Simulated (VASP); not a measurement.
These are HSE06 screened hybrid, VASP's PBE PAW potentials (set 64) (plane waves; VASP) values and carry that method's errors.

The input files of a VASP run:

### KPOINTS
```
Automatic mesh
0
Gamma
3 3 3
0 0 0
```

### INCAR
```
# general
SYSTEM   = ZnSnO3
PREC     = Accurate
ENCUT    = 320   # plane-wave cut-off (eV)
LREAL    = .False.   # projection in real space or not
LASPH    = .True.
ISYM     = 3

# electronic loop
EDIFF    = 1E-6
NELM     = 100   # most electronic steps
ALGO     = Normal   # blocked Davidson
LMAXMIX  = 4   # l cut-off of mixed one-centre charges

# smearing
ISMEAR   = 0
SIGMA    = 0.01   # width (eV)

# functional
GGA      = PE   # PBE
LHFCALC  = .True.
AEXX     = 0.25
HFSCREEN = 0.2
PRECFOCK = Fast

# ions
ISIF     = 2

# output
LWAVE    = .False.
LCHARG   = .False.
```

File POSCAR:
```
ZnSnO3
1
    2.7404580000     1.5822040000     4.8567010000
   -2.7404580000     1.5822040000     4.8567010000
    0.0000000000    -3.1644090000     4.8567010000
Zn Sn O
2 2 6
Direct
  0.2840700000   0.2840700000   0.2840700000
  0.7840700000   0.7840700000   0.7840700000
  0.0018400000   0.0018400000   0.0018400000
  0.5018400000   0.5018400000   0.5018400000
  0.8927700000   0.2128100000   0.6071000000
  0.6071000000   0.8927700000   0.2128100000
  0.2128100000   0.6071000000   0.8927700000
  0.1071000000   0.7128100000   0.3927700000
  0.7128100000   0.3927700000   0.1071000000
  0.3927700000   0.1071000000   0.7128100000
```

POTCAR, in this order: Zn Sn_d O (PBE.64 set). Program: vasp_std.

Output of the run:

File OUTCAR:
```
 ion  position               nearest neighbor table
   1  0.284  0.284  0.284-   6 2.07   5 2.07   7 2.07   8 2.41   9 2.41  10 2.41   4 3.17   3 3.25
                             3 3.25   3 3.25
   2  0.784  0.784  0.784-  10 2.07   9 2.07   8 2.07   7 2.41   5 2.41   6 2.41   3 3.17   4 3.25
                             4 3.25   4 3.25
   3  0.002  0.002  0.002-   9 2.12  10 2.12   8 2.12   7 2.19   6 2.19   5 2.19   2 3.17   1 3.25
                             1 3.25   1 3.25
   4  0.502  0.502  0.502-   5 2.12   6 2.12   7 2.12   8 2.19  10 2.19   9 2.19   1 3.17   2 3.25
                             2 3.25   2 3.25
   5  0.893  0.213  0.607-   1 2.07   4 2.12   3 2.19   2 2.41
   6  0.607  0.893  0.213-   1 2.07   4 2.12   3 2.19   2 2.41
   7  0.213  0.607  0.893-   1 2.07   4 2.12   3 2.19   2 2.41
   8  0.107  0.713  0.393-   2 2.07   3 2.12   4 2.19   1 2.41
   9  0.713  0.393  0.107-   2 2.07   3 2.12   4 2.19   1 2.41
  10  0.393  0.107  0.713-   2 2.07   3 2.12   4 2.19   1 2.41
  LATTYP: Found a trigonal (rhomboedric) cell.
 ALAT       =     5.7966390392
 COS(alpha) =     0.5529832252
 Subroutine PRICEL returns:
 Original cell was already a primitive cell.
 Subroutine GETGRP returns: Found  6 space group operations
The static configuration has the point symmetry C_3 .
 The point group associated with its full space group is C_3v.
The dynamic configuration has the point symmetry C_3 .
 Subroutine INISYM returns: Found  6 space group operations
 Subroutine IBZKPT returns following result:
 Found      6 irreducible k-points:

 Following reciprocal coordinates:
            Coordinates               Weight
  0.000000  0.000000  0.000000      1.000000
  0.333333  0.000000  0.000000      6.000000
  0.333333  0.333333  0.000000      6.000000
 -0.333333  0.333333  0.000000      6.000000
  0.333333  0.333333  0.333333      2.000000
 -0.333333  0.333333  0.333333      6.000000
 Subroutine IBZKPT_HF returns following result:
   k-points           NKPTS =      6   k-points in BZ     NKDIM =     27   number of bands    NBANDS=     52
   number of dos      NEDOS =    301   number of ions     NIONS =     10
   total plane-waves  NPLWV =  46656
   dimension x,y,z NGX =    36 NGY =   36 NGZ =   36
   dimension x,y,z NGXF=    72 NGYF=   72 NGZF=   72
   ions per type =               2   2   6
   PREC   = accura    normal or accurate (medium, high low for compatibility)
   ISTART =      0    job   : 0-new  1-cont  2-samecut
   ICHARG =      2    charge: 1-file 2-atom 10-const
   ISPIN  =      1    spin polarized calculation?
   LNONCOLLINEAR =      F non collinear calculations
   LSORBIT =      F    spin-orbit coupling
   INIWAV =      1    electr: 0-lowe 1-rand  2-diag
   ENCUT  =  320.0 eV  23.52 Ry    4.85 a.u.   8.45  8.45  8.45*2*pi/ulx,y,z
   NELM   =    100;   NELMIN=  2; NELMDL= -5     # of ELM steps
   EDIFF  = 0.1E-05   stopping-criterion for ELM
   LREAL  =      F    real-space projection
   NLSPLINE    = F    spline interpolate recip. space projectors
   LMAXMIX     =    4 max onsite mixed and CHGCAR
   VOSKOWN=      0    Vosko Wilk Nusair interpolation
   EDIFFG = 0.1E-04   stopping-criterion for IOM
   NSW    =      0    number of steps for IOM
   NBLOCK =      1;   KBLOCK =      1    inner block; outer block
   IBRION =     -1    ionic relax: 0-MD 1-quasi-New 2-CG
   NFREE  =      0    steps in history (QN), initial steepest desc. (CG)
   ISIF   =      2    stress and relaxation
   ISYM   =      3    0-nonsym 1-usesym 2-fastsym
   TEIN   =    0.0    initial temperature
   TEBEG  =    0.0;   TEEND  =   0.0 temperature during run
   SMASS  =  -3.00    Nose mass-parameter (am)
   PSTRESS=    0.0 pullay stress
   NELECT =      88.0000    total number of electrons
   EFERMI =   0.00;   METHOD = LEGACY
   ISMEAR =     0;   SIGMA  =   0.01  broadening in eV -4-tet -1-fermi 0-gaus
   IALGO  =     38    algorithm
   LDIAG  =      T    sub-space diagonalisation (order eigenvalues)
   IMIX   =      1    mixing-type and parameters
     AMIX     =   0.40;   BMIX     =  1.00
...
```

OSZICAR:
```
       N       E                     dE             d eps       ncg     rms          rms(c)
DAV:   1    -0.217872779947E+04   -0.21787E+04   -0.32318E+04   688   0.201E+03
DAV:   2    -0.306065045065E+04   -0.88192E+03   -0.85359E+03   680   0.589E+02
DAV:   3    -0.321635845229E+04   -0.15571E+03   -0.15370E+03   668   0.210E+02
DAV:   4    -0.322517185836E+04   -0.88134E+01   -0.87137E+01   760   0.562E+01
DAV:   5    -0.796177666555E+02    0.31456E+04   -0.21551E+01   780   0.855E+01    0.204E+01
DAV:   6    -0.683269105868E+02    0.11291E+02   -0.27563E+01  1104   0.834E+01    0.971E+00
DAV:   7    -0.701894110131E+02   -0.18625E+01   -0.14137E+01   776   0.208E+01    0.822E+00
DAV:   8    -0.698380805852E+02    0.35133E+00   -0.79010E-01   760   0.104E+01    0.387E+00
DAV:   9    -0.697572346588E+02    0.80846E-01   -0.56794E-01   792   0.422E+00    0.174E+00
DAV:  10    -0.697551763716E+02    0.20583E-02   -0.35055E-02  1024   0.221E+00    0.107E+00
DAV:  11    -0.697468481872E+02    0.83282E-02   -0.98749E-03   952   0.136E+00    0.675E-01
DAV:  12    -0.697462884050E+02    0.55978E-03   -0.69692E-03   824   0.526E-01    0.417E-01
DAV:  13    -0.697460744625E+02    0.21394E-03   -0.76241E-04   696   0.206E-01    0.227E-01
DAV:  14    -0.697460206101E+02    0.53852E-04   -0.20537E-04   920   0.118E-01    0.130E-01
DAV:  15    -0.697460288972E+02   -0.82871E-05   -0.59576E-05   960   0.766E-02    0.778E-02
DAV:  16    -0.697460419010E+02   -0.13004E-04   -0.30969E-05   736   0.443E-02    0.476E-02
DAV:  17    -0.697460523336E+02   -0.10433E-04   -0.12903E-05   760   0.243E-02    0.281E-02
DAV:  18    -0.697460579167E+02   -0.55832E-05   -0.18055E-06   544   0.135E-02    0.172E-02
DAV:  19    -0.697460607780E+02   -0.28613E-05   -0.20364E-06   536   0.931E-03    0.101E-02
DAV:  20    -0.697460622679E+02   -0.14899E-05   -0.66098E-07   408   0.573E-03    0.600E-03
DAV:  21    -0.697460629974E+02   -0.72953E-06   -0.23641E-07   384   0.404E-03
   1 F= -.69746063E+02 E0= -.69746063E+02  d E =-.125163E-64
```

### OUTCAR
```
------------------------ aborting loop because EDIFF is reached ----------------------------------------
  FORCE on cell =-STRESS in cart. coord.  units (eV):
  Direction    XX          YY          ZZ          XY          YZ          ZX
  --------------------------------------------------------------------------------------
  Total      -34.1050168    -34.1050241    -32.1354452     -0.0000000      0.0000022      0.0000000
  in kB     -432.4645497   -432.4646422   -407.4896347     -0.0000000      0.0000280      0.0000000
  external PRESSURE =    -424.1396089 kB  Pullay stress =       0.0000000 kB
  volume of cell :      126.35
      direct lattice vectors                 reciprocal lattice vectors
     2.740458000  1.582204000  4.856701000     0.182451254  0.105338270  0.068633702
    -2.740458000  1.582204000  4.856701000    -0.182451254  0.105338270  0.068633702
     0.000000000 -3.164409000  4.856701000     0.000000000 -0.210676539  0.068633680
  FREE ENERGIE OF THE ION-ELECTRON SYSTEM (eV)
  ---------------------------------------------------
  free  energy   TOTEN  =       -69.7460629974 eV

  energy  without entropy=      -69.7460629974  energy(sigma->0) =      -69.74606300

  exchange ACFDT corr.  =         0.00000000  see jH, gK, PRB 81, 115126
```
(Selected blocks of OUTCAR.)

At this cut-off the stress carries a Pulay error, which pulls relaxed volumes low.

The structure comes from a computed database's ZnSnO3 entry; how it stands against other phases isn't given here. The cell was not relaxed at this level. The k-mesh is coarse (spacing up to 0.46 per Å, 2π included), so the numbers may not be converged in it. The run is one of a series of settings (ENCUT = 320 against the base run), some of them coarse on purpose.
